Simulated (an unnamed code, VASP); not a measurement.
# As2S3 in two plane-wave programs, part 3 of 3

One calculation is typed for both programs; each brings its own data sets. How far apart do they land? Of the first pair: The structure shown is frame 542 of the unnamed code's trajectory.

VASP 6.6.1 and the unnamed code.

So far. Step 6 (VASP: single point, PBE, pair 2): The run ends at a pressure of 1.73 GPa, with forces up to 2.3 eV/Å.

## Step 9: VASP: single point, PBE, pair 3

Level of this step: PBE; plane waves and PAW (As, S) (VASP).

The same cell, functional, mesh and smearing now go to VASP, with its own data sets.

The input, INCAR:

```
SYSTEM = As2S3
PREC = Accurate
ENCUT = 400
EDIFF = 1E-06
NELM = 120
ISMEAR = -1
SIGMA = 0.05
LREAL = Auto
ALGO = Normal
GGA = PE
NBANDS = 176
LORBIT = 11
LWAVE = .FALSE.
LCHARG = .FALSE.
ISIF = 2
LASPH = .TRUE.
GGA_COMPAT = .FALSE.
EFERMI = MIDGAP
NCORE = 2
```

The input, POSCAR:

```
As2S3
1.0
   10.8641000000      0.0000000000      0.0000000000
    0.0000000000     10.8641000000      0.0000000000
    0.0000000000      0.0000000000     10.8641000000
As S
20 30
Direct
    0.2190333300      0.8481972736      0.2370007640
    0.7045222338      0.0037278744      0.3352417596
    0.5824136376      0.3191980928      0.5452453494
    0.1804935522      0.7060133835      0.5492309533
    0.4390331459      0.6216437625      0.5375042571
    0.2382157749      0.1933892361      0.2374425861
    0.0067930155      0.1729365525      0.7977743209
    0.1644314761      0.4444822857      0.9628040979
    0.8298156313      0.5795233844      0.8227925001
    0.4404230447      0.1159507000      0.9530379875
    0.8402904981      0.9041522077      0.7435038337
    0.6758314080      0.5579017130      0.1132353347
    0.0883184065      0.4203661601      0.5538332674
    0.0198543828      0.6456218187      0.9506355796
    0.6820445320      0.2475216539      0.7440929299
    0.5819257923      0.4259993925      0.8434660948
    0.4601393581      0.9486105614      0.7157518800
    0.8678951777      0.9026702626      0.0821236918
    0.1320587992      0.0132822783      0.1164293407
    0.5081230843      0.9239421581      0.4224279968
    0.1578961902      0.2919892122      0.7601550059
    0.5447667087      0.7230511501      0.3765061073
    0.1578133486      0.5477490082      0.6941025948
    0.9511418341      0.7718080651      0.2096906324
    0.8885871816      0.3053543322      0.7037766589
    0.9454809878      0.5926767979      0.1378485102
    0.8259496875      0.7117478668      0.6566397585
    0.4349094725      0.7362782007      0.7238519528
    0.6583426147      0.9202971254      0.1508546497
    0.2501265636      0.4751244926      0.1586233558
    0.0068574479      0.9871043161      0.6224721790
    0.1201019873      0.8590035070      0.7020645981
    0.0468055338      0.6014672177      0.4290277151
    0.6109387800      0.5178431715      0.6003626623
    0.0074833626      0.3203854898      0.0390552370
    0.5732642373      0.9647462744      0.8957299730
    0.0569582386      0.3114754098      0.2294805828
    0.9476993032      0.0294179914      0.2195671984
    0.6179250927      0.1963899449      0.2971530085
    0.2338251673      0.1657937611      0.4454119531
    0.6870886682      0.6791542788      0.9533049217
    0.2708645907      0.3579127585      0.4638304139
    0.4026656603      0.9651052549      0.2342025570
    0.4292854447      0.2898905570      0.8020912915
    0.2819653722      0.0249077236      0.8574387202
    0.2502462238      0.7541996116      0.0531475226
    0.6321186292      0.3720234534      0.0508647748
    0.3674119347      0.6041549691      0.0827956296
    0.6861037730      0.9637521746      0.6184313473
    0.7214771587      0.3214716359      0.3902117985
```

The input, KPOINTS:

```
Automatic mesh
0
Gamma
1 1 1
0 0 0
```

PAW data sets: As and S (PBE family, release 64).

Command:

```
$ mpirun -np 8 vasp_gam
```

What it wrote:

```text
[... set-up lines as in an earlier step ...]
 entering main loop
       N       E                     dE             d eps       ncg     rms          rms(c)
DAV:   1     0.209786563734E+04    0.20979E+04   -0.11231E+05   352   0.115E+03
DAV:   2     0.358759596280E+02   -0.20620E+04   -0.19708E+04   464   0.243E+02
DAV:   3    -0.209908742984E+03   -0.24578E+03   -0.24186E+03   408   0.878E+01
DAV:   4    -0.220216566847E+03   -0.10308E+02   -0.10190E+02   464   0.191E+01
[...]
DAV:  16    -0.215368419282E+03   -0.46354E-05   -0.10646E-05   480   0.617E-03    0.113E-02
DAV:  17    -0.215368421790E+03   -0.25082E-05   -0.19224E-06   264   0.303E-03    0.402E-03
DAV:  18    -0.215368422151E+03   -0.36126E-06   -0.47364E-07   248   0.149E-03
   1 F= -.21536842E+03 E0= -.21536835E+03  d E =-.135131E-03
```

From OUTCAR (step 9):

```text
  Total       15.9057317     16.9730538     15.0077664      1.5341083      0.2880340     -1.1780083
  in kB       19.8738942     21.2074917     18.7519044      1.9168377      0.3598927     -1.4718978
  external PRESSURE =      19.9444301 kB  Pullay stress =       0.0000000 kB

 POSITION                                       TOTAL-FORCE (eV/Angst)
 -----------------------------------------------------------------------------------
      2.37960      9.21490      2.57480         0.483124     -0.062264      0.561245
      7.65400      0.04050      3.64210         0.145084      0.141688      0.226340
      6.32740      3.46780      5.92360        -0.394819     -0.218192      0.309768
      1.96090      7.67020      5.96690        -0.247489     -0.219559     -0.173042
      4.76970      6.75360      5.83950         0.256213      0.567154     -0.071226
      2.58800      2.10100      2.57960         0.080888     -0.436526     -0.609468
      0.07380      1.87880      8.66710        -0.504000     -0.670265      0.444717
      1.78640      4.82890     10.46000         0.048000      0.243689      0.228947
      9.01520      6.29600      8.93890         0.039218     -0.042238     -0.280876
      4.78480      1.25970     10.35390        -0.476233      0.162297     -0.022363
      9.12900      9.82280      8.07750        -0.613931     -0.141158     -0.837761
      7.34230      6.06110      1.23020         0.282178      0.154546      0.933716
      0.95950      4.56690      6.01690        -0.671586     -0.509174     -0.751684
      0.21570      7.01410     10.32780         0.059980     -0.108391     -0.357892
[...]
-----------------------------------------------------------------------------------
    total drift:                               -0.001462     -0.009138      0.017809

  FREE ENERGIE OF THE ION-ELECTRON SYSTEM (eV)
  ---------------------------------------------------
  free  energy   TOTEN  =      -215.3684221510 eV

  energy  without entropy=     -215.3682870196  energy(sigma->0) =     -215.36835459

[... 2 parts as in an earlier step ...]

[... 1 further part left out ...]
[key lines of the parts left out:]
E-fermi :   3.0563
```

The run ends at a pressure of 1.99 GPa, with forces up to 1.7 eV/Å.

## Step 10: Comparison

What differs besides the data sets and the points named for the pairs above, as far as they apply: the data sets hold 480 valence electrons in the unnamed code (on its default PAW (the set named soft_2) files) and 280 in VASP. Total energies have different zeros and are not compared.

Forces on 10 of the 50 atoms, those with the largest forces and the largest differences (eV/Å; atoms numbered as in POSCAR):

```
atom         unnamed x, y, z            VASP x, y, z
As11  -0.631, -0.146, -0.852  -0.614, -0.141, -0.838
As13  -0.651, -0.497, -0.731  -0.672, -0.509, -0.752
As18   -1.174, 0.487, -1.100   -1.197, 0.492, -1.147
 S21    0.962, 0.183, -0.443    0.978, 0.195, -0.451
 S23     0.728, 0.922, 0.544     0.736, 0.939, 0.565
 S24    0.096, -0.816, 1.287    0.107, -0.940, 1.270
 S35    0.349, -0.252, 1.000    0.370, -0.261, 1.095
 S39  -0.194, -0.467, -0.416  -0.123, -0.362, -0.346
 S48   -0.035, 0.340, -0.171   -0.173, 0.337, -0.137
 S50     0.460, 0.004, 0.105    0.396, -0.097, 0.024
```

The forces differ by 39 meV/Å r.m.s., which is 9.2 % of the r.m.s. force of 0.426 eV/Å (both taken over all components).

## Step 11: Outcome

* r.m.s. force difference (single point, PBE, pair 1): 6.9 % of the r.m.s. force
* r.m.s. force difference (single point, PBE, pair 2): 5.6 % of the r.m.s. force
* r.m.s. force difference (single point, PBE, pair 3): 9.2 % of the r.m.s. force

In words: The r.m.s. force difference is 9.2 % of the r.m.s. force (single point, PBE, pair 3), beyond the 3 % picked in this series as the mark of a large difference. The data sets hold unlike numbers of valence electrons (480 in the unnamed code and 280 in VASP), so part of the differences may come from the potentials. What causes the difference of the single point, PBE, pair 1 pair stays open here; the unnamed code's own log doubts the convergence of this run. What causes the difference of the single point, PBE, pair 2 pair stays open here; the unnamed code's own log doubts the convergence of this run. What causes the difference of the single point, PBE, pair 3 pair stays open here; the unnamed code's own log doubts the convergence of this run. 3 further pairs of this series are not shown here. Such differences can come from data sets, numerical settings and the points named under the comparisons, not from the functional's error against experiment.

[Lines on the potential files, build, host, timing and source positions are cut from VASP's logs without a mark.]

[Logs are printed without paths, hosts, clocks, repeated set-up lines and the standing remarks that a program may print on its own settings, such as how far it seeks lower states.]

[Hosts, paths, dates, database ids (printed as entryN), source tags and the programs' standing remarks are cut or masked in the printed files.]

[VASP runs that did not converge can be left out without a line of their own.]
